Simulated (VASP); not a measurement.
A run of VASP 6.6.1 is set up as follows.

File INCAR:

```
PREC     = Accurate       # precision mode
ENCUT    = 520            # plane-wave cutoff, eV
EDIFF    = 1E-7           # SCF threshold, eV
ISMEAR   = 0              # smearing method
SIGMA    = 0.01           # smearing width, eV
LREAL    = F              # projectors in reciprocal space
LASPH    = T              # aspherical terms in the spheres
NELM     = 100            # most SCF steps
ALGO     = Normal         # electronic algorithm
ISIF     = 2              # what is computed and relaxed
LWAVE    = F              # write WAVECAR
LCHARG   = F              # write CHGCAR
GGA      = PE             # functional
NBANDS   = 16             # bands
```

File KPOINTS:

```
Automatic mesh
0
Gamma
  6 6 6
```

POSCAR

```
AlBP2
1.0
    1.7646833262      1.0188403934      5.9504098107
   -1.7646833262      1.0188403934      5.9504098107
    0.0000000000     -2.0376807868      5.9504098107
B Al P
1 1 2
Direct
    0.9979405364     -0.0020594636     -0.0020594636
    0.4987257358      0.4987257358      0.4987257358
    0.3659441995      0.3659441995      0.3659441995
    0.8873895281      0.8873895281      0.8873895281
```

Potentials or basis: VASP PAW PBE potentials, release 64 (B, Al, P).

Run with:

```bash
$ cat potpaw_PBE.64/B/POTCAR potpaw_PBE.64/Al/POTCAR potpaw_PBE.64/P/POTCAR > POTCAR
$ mpirun -np 1 vasp_std > vasp.out
```

Problem. Estimate the largest force.

Solution. 0.154 eV/Å.

Problem. Predict the pressure.

Solution. 1.1 GPa.

Problem. Predict the band gap on the k mesh.

Solution. 0.75 eV, indirect (least direct gap 1.50 eV).

Forces in eV/Å, atoms in the order of the input:
```
B    0.000  0.000  0.051
Al   0.000  0.000 -0.078
P    0.000  0.000 -0.128
P    0.000  0.000  0.154
```

A k mesh can miss the band edges. A hybrid or GW would open this gap; PBE tends to underestimate it.

Cost: the PBE single point behind this (4 atoms in its input) needed 73 s of wall time on one MPI rank of Intel Xeon Platinum 8259CL (Skylake/Cascade Lake). The host was shared, so the time is rough.
